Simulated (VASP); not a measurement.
# MgTiNO (an interface model) in VASP: relaxation of the atoms with PBEsol

Aim: the relaxation of the atoms of MgTiNO (an interface model) with PBEsol.

All numbers are computed with VASP 6.6.1; they aren't measurements. Logs are shortened: lines on timing, memory, paths and dates and some standing lists are left out, and cuts for length are marked.

## 1. The structure

The cell holds a interface, 16 atoms: a = 2.975 Å, b = 2.975 Å, c = 26.802 Å, α = 90.00°, β = 90.00°, γ = 90.00°.

The cell was built by a generator and needn't be a form met in nature.

## 2. Relaxation of the atoms, PBEsol

INCAR

```
ALGO = Normal
DIPOL = 0.5 0.5 0.500
EDIFF = 1E-7
EDIFFG = -0.02
ENCUT = 520
GGA = PS
IBRION = 2
IDIPOL = 3
ISIF = 2
ISMEAR = 1
KPAR = 4
LASPH = True
LCHARG = False
LDIPOL = True
LREAL = False
LWAVE = False
NELM = 120
NSW = 90
PREC = Accurate
SIGMA = 0.1
```

KPOINTS

```
k-points
0
Gamma
  11 11 1
```

POSCAR

```
MgTiNO
1.0
    2.9754204700      0.0000000000      0.0000000000
    0.0000000000      2.9754204700      0.0000000000
    0.0000000000      0.0000000000     26.8022089000
Mg O Ti N
4 4 4 4
Direct
    0.0000000000      0.0000000000      0.2238621500
    0.5000000000      0.5000000000      0.3023609000
    1.0000000000      1.0000000000      0.3808596500
    0.5000000000      0.5000000000      0.4593584100
    0.5000000000      0.5000000000      0.2238621500
    0.0000000000      1.0000000000      0.3023609000
    0.5000000000      0.5000000000      0.3808596500
    0.0000000000      1.0000000000      0.4593584100
    0.0000000000      0.0000000000      0.5414411900
    0.5000000000      0.5000000000      0.6196734100
    0.0000000000      0.0000000000      0.6979056300
    0.5000000000      0.5000000000      0.7761378500
    0.5000000000      0.5000000000      0.5414411900
    0.0000000000      0.0000000000      0.6196734100
    0.5000000000      0.5000000000      0.6979056300
    0.0000000000      0.0000000000      0.7761378500
```

Potentials or basis: VASP PAW PBE potentials, release 64 (Mg, O, Ti_sv, N).

Launch:

```console
$ cat potpaw_PBE.64/Mg/POTCAR potpaw_PBE.64/O/POTCAR potpaw_PBE.64/Ti_sv/POTCAR potpaw_PBE.64/N/POTCAR > POTCAR
$ mpirun -np 4 vasp_std > vasp.out
```

OUTCAR:

```text
EDIFF = 1E-7
   EDIFFG = -0.02
   ENCUT = 520
   GGA = PS
   IBRION = 2
   ISIF = 2
   ISMEAR = 1
   LASPH = True
   LREAL = False
   NELM = 120
   NSW = 90
   PREC = Accurate

 ion  position               nearest neighbor table
   1  0.000  0.000  0.224-   6 2.10   5 2.10   5 2.10   5 2.10   5 2.10   2 2.98   2 2.98   2 2.98
                             2 2.98
   2  0.500  0.500  0.302-   5 2.10   7 2.10   6 2.10   6 2.10   6 2.10   6 2.10   1 2.98   1 2.98
                             1 2.98   1 2.98   3 2.98   3 2.98   3 2.98   3 2.98
   3  0.000  0.000  0.381-   6 2.10   7 2.10   7 2.10   7 2.10   7 2.10   8 2.10   2 2.98   2 2.98
                             2 2.98   2 2.98   4 2.98   4 2.98   4 2.98   4 2.98
   4  0.500  0.500  0.459-   8 2.10   8 2.10   8 2.10   8 2.10   7 2.10  13 2.20   3 2.98   3 2.98
                             3 2.98   3 2.98   9 3.04   9 3.04   9 3.04   9 3.04
   5  0.500  0.500  0.224-   2 2.10   1 2.10   1 2.10   1 2.10   1 2.10
   6  0.000  0.000  0.302-   1 2.10   3 2.10   2 2.10   2 2.10   2 2.10   2 2.10
   7  0.500  0.500  0.381-   2 2.10   3 2.10   3 2.10   3 2.10   3 2.10   4 2.10
   8  0.000  0.000  0.459-   4 2.10   4 2.10   4 2.10   4 2.10   3 2.10   9 2.20
   9  0.000  0.000  0.541-  14 2.10  13 2.10  13 2.10  13 2.10  13 2.10   8 2.20   4 3.04   4 3.04
                             4 3.04   4 3.04
  10  0.500  0.500  0.620-  13 2.10  15 2.10  14 2.10  14 2.10  14 2.10  14 2.10
  11  0.000  0.000  0.698-  16 2.10  14 2.10  15 2.10  15 2.10  15 2.10  15 2.10
  12  0.500  0.500  0.776-  15 2.10  16 2.10  16 2.10  16 2.10  16 2.10
  13  0.500  0.500  0.541-  10 2.10   9 2.10   9 2.10   9 2.10   9 2.10   4 2.20
  14  0.000  0.000  0.620-   9 2.10  11 2.10  10 2.10  10 2.10  10 2.10  10 2.10
  15  0.500  0.500  0.698-  12 2.10  10 2.10  11 2.10  11 2.10  11 2.10  11 2.10
  16  0.000  0.000  0.776-  11 2.10  12 2.10  12 2.10  12 2.10  12 2.10

  LATTYP: Found a simple tetragonal cell.
 ALAT       =     2.9754204700
 C/A-ratio  =     9.0078727260

  Lattice vectors:

 A1 = (   2.9754204700,   0.0000000000,   0.0000000000)
 A2 = (   0.0000000000,   2.9754204700,   0.0000000000)
 A3 = (   0.0000000000,   0.0000000000,  26.8022089000)

Analysis of symmetry for initial positions (statically):
=====================================================================
 Subroutine PRICEL returns:
 Original cell was already a primitive cell.

 Routine SETGRP: Setting up the symmetry group for a
 simple tetragonal supercell.

 Subroutine GETGRP returns: Found  8 space group operations
 (whereof  8 operations were pure point group operations)
 out of a pool of 16 trial point group operations.

The static configuration has the point symmetry C_4v.

Analysis of symmetry for dynamics (positions and initial velocities):
=====================================================================
 Subroutine PRICEL returns:
 Original cell was already a primitive cell.

 Routine SETGRP: Setting up the symmetry group for a
 simple tetragonal supercell.
[... 174 lines left out ...]

 number of electron      99.9999975 magnetization

 Free energy of the ion-electron system (eV)
  ---------------------------------------------------
  ext. energy  EPLUGINS =         0.00000000
  ---------------------------------------------------
  free energy    TOTEN  =      -131.19339879 eV

  energy without entropy =     -131.19493967  energy(sigma->0) =     -131.19391242

------------------------ aborting loop because EDIFF is reached ----------------------------------------

 vacuum level on the upper side and lower side of the slab       (xc-potential included)        -0.038        -0.937

  FORCE on cell =-STRESS in cart. coord.  units (eV):
  Direction    XX          YY          ZZ          XY          YZ          ZX
  --------------------------------------------------------------------------------------
  -------------------------------------------------------------------------------------
  Total       -5.3780429     -5.3780429     -1.3109693      0.0000000      0.0000000      0.0000000
  in kB      -36.3134546    -36.3134546     -8.8518862      0.0000000      0.0000000      0.0000000
  external PRESSURE =     -27.1595985 kB  Pullay stress =       0.0000000 kB
[... 131 lines left out ...]
  FREE ENERGIE OF THE ION-ELECTRON SYSTEM (eV)
  ---------------------------------------------------
  free  energy   TOTEN  =      -131.4217882578 eV

  energy  without entropy=     -131.4236693896  energy(sigma->0) =     -131.42241530

[... ionic steps 4 to 9 ...]

--------------------------------------- Ionic step       10  -------------------------------------------

 number of electron      99.9999961 magnetization

------------------------ aborting loop because EDIFF is reached ----------------------------------------
[... 95 lines left out ...]
--------------------------------------- Ionic step       12  -------------------------------------------

 number of electron      99.9999961 magnetization

 dipolmoment           0.000000      0.000000      0.056933 electrons x Angstroem

 Free energy of the ion-electron system (eV)
  ---------------------------------------------------
  ext. energy  EPLUGINS =         0.00000000
  ---------------------------------------------------
  free energy    TOTEN  =      -131.43297008 eV

  energy without entropy =     -131.43701617  energy(sigma->0) =     -131.43431878

 E-fermi :   4.8725     XC(G=0):  -8.3442

 val. band max:        4.8423661057   @ k =   0.4545   0.1818   0.0000
 cond. band min:       4.9101081401   @ k =   0.4545   0.3636   0.0000
 fundamental gap:      0.0677420344
 Fermi energy:         4.8724574919

 k-point     1 :       0.0000    0.0000    0.0000
  band No.  band energies     occupation
      1     -52.7517      2.00000
      2     -52.6968      2.00000
      3     -52.5659      2.00000
      4     -52.4774      2.00000
      5     -29.3185      2.00000
      6     -29.2739      2.00000
[... 1312 lines left out ...]
     59       7.3745      0.00000
     60       7.3954      0.00000

------------------------ aborting loop because EDIFF is reached ----------------------------------------

 vacuum level on the upper side and lower side of the slab       (xc-potential included)         0.373        -0.723

  FORCE on cell =-STRESS in cart. coord.  units (eV):
  Direction    XX          YY          ZZ          XY          YZ          ZX
  --------------------------------------------------------------------------------------
  -------------------------------------------------------------------------------------
  Total       -4.8956338     -4.8956338     -0.3803351      0.0000000      0.0000000      0.0000000
  in kB      -33.0561468    -33.0561468     -2.5680870      0.0000000      0.0000000      0.0000000
  external PRESSURE =     -22.8934602 kB  Pullay stress =       0.0000000 kB
[... 31 lines left out ...]
  FREE ENERGIE OF THE ION-ELECTRON SYSTEM (eV)
  ---------------------------------------------------
  free  energy   TOTEN  =      -131.4329700834 eV

  energy  without entropy=     -131.4370161740  energy(sigma->0) =     -131.43431878

 reached required accuracy - stopping structural energy minimisation

 vacuum level on the upper side and lower side of the slab         7.552         6.427
```

OSZICAR:

```text
N       E                     dE             d eps       ncg     rms          rms(c)
DAV:   1     0.136921204474E+04    0.13692E+04   -0.50097E+04  2688   0.175E+03
DAV:   2     0.950810458202E+02   -0.12741E+04   -0.12291E+04  2784   0.528E+02
DAV:   3    -0.136508912361E+03   -0.23159E+03   -0.22780E+03  3648   0.208E+02
DAV:   4    -0.157230143571E+03   -0.20721E+02   -0.20646E+02  3808   0.596E+01
[... 196 lines left out ...]
DAV:   5    -0.131432971925E+03    0.34172E-06   -0.46851E-05  3392   0.503E-02    0.131E-02
DAV:   6    -0.131432970821E+03    0.11040E-05   -0.31405E-05  3648   0.452E-02    0.717E-03
DAV:   7    -0.131432970257E+03    0.56434E-06   -0.12121E-05  3648   0.278E-02    0.437E-03
DAV:   8    -0.131432970112E+03    0.14449E-06   -0.42246E-06  3456   0.168E-02    0.227E-03
DAV:   9    -0.131432970083E+03    0.28986E-07   -0.99759E-07  2936   0.683E-03
  12 F= -.13143297E+03 E0= -.13143432E+03  d E =-.873595E-04
```

Wall time 18 min (4 MPI ranks of Intel Xeon Platinum 8559C (Emerald Rapids), shared host); peak memory 0.53 GiB.

What came out:

```
Free energy                  : -131.4330 eV
Energy gained by relaxing    : 15.0 meV/atom
Ionic steps                  : 12
Largest force after relaxing : 0.013 eV/Å
Band gap on the k mesh       : none (metal or under the smearing width)
```

Forces in eV/Å, atoms in the order of the input:
```
Mg   0.000  0.000  0.005
Mg   0.000  0.000  0.001
Mg   0.000  0.000  0.011
Mg   0.000  0.000  0.002
O    0.000  0.000 -0.005
O    0.000  0.000  0.005
O    0.000  0.000  0.005
O    0.000  0.000  0.004
Ti   0.000  0.000 -0.008
Ti   0.000  0.000 -0.008
Ti   0.000  0.000  0.000
Ti   0.000  0.000 -0.007
N    0.000  0.000  0.004
N    0.000  0.000 -0.001
N    0.000  0.000 -0.013
N    0.000  0.000  0.005
```

Step by step:
```tsv
step	energy change (eV)	largest force (eV/Å)	pressure (GPa)
1	0.0000	2.0398	-2.72
2	-0.2250	0.4190	-2.35
3	-0.2284	0.2539	-2.42
4	-0.2372	0.0938	-2.45
5	-0.2374	0.0757	-2.46
6	-0.2384	0.0411	-2.44
7	-0.2385	0.0559	-2.43
8	-0.2391	0.0501	-2.37
9	-0.2392	0.0522	-2.34
10	-0.2395	0.0223	-2.31
11	-0.2395	0.0263	-2.30
12	-0.2396	0.0134	-2.29
```

Final structure:
```yaml
crystal:
  lattice:
    - [2.97542, 0.00000, 0.00000]
    - [0.00000, 2.97542, 0.00000]
    - [0.00000, 0.00000, 26.80221]
  atoms:
    - { symbol: Mg, position: [0.00000, 0.00000, 0.22457] }
    - { symbol: Mg, position: [0.50000, 0.50000, 0.30220] }
    - { symbol: Mg, position: [0.00000, 0.00000, 0.38101] }
    - { symbol: Mg, position: [0.50000, 0.50000, 0.45988] }
    - { symbol: O, position: [0.50000, 0.50000, 0.22280] }
    - { symbol: O, position: [0.00000, 0.00000, 0.30249] }
    - { symbol: O, position: [0.50000, 0.50000, 0.38099] }
    - { symbol: O, position: [0.00000, 0.00000, 0.45968] }
    - { symbol: Ti, position: [0.00000, 0.00000, 0.54382] }
    - { symbol: Ti, position: [0.50000, 0.50000, 0.62005] }
    - { symbol: Ti, position: [0.00000, 0.00000, 0.69691] }
    - { symbol: Ti, position: [0.50000, 0.50000, 0.77233] }
    - { symbol: N, position: [0.50000, 0.50000, 0.54008] }
    - { symbol: N, position: [0.00000, 0.00000, 0.61927] }
    - { symbol: N, position: [0.50000, 0.50000, 0.69873] }
    - { symbol: N, position: [0.00000, 0.00000, 0.77839] }
```

Caveat: the PAW data sets were made with another functional, which shifts forces and pressure a little; semilocal functionals often make such compounds metallic where correlation or magnetic order opens a gap, which also shifts bond lengths.
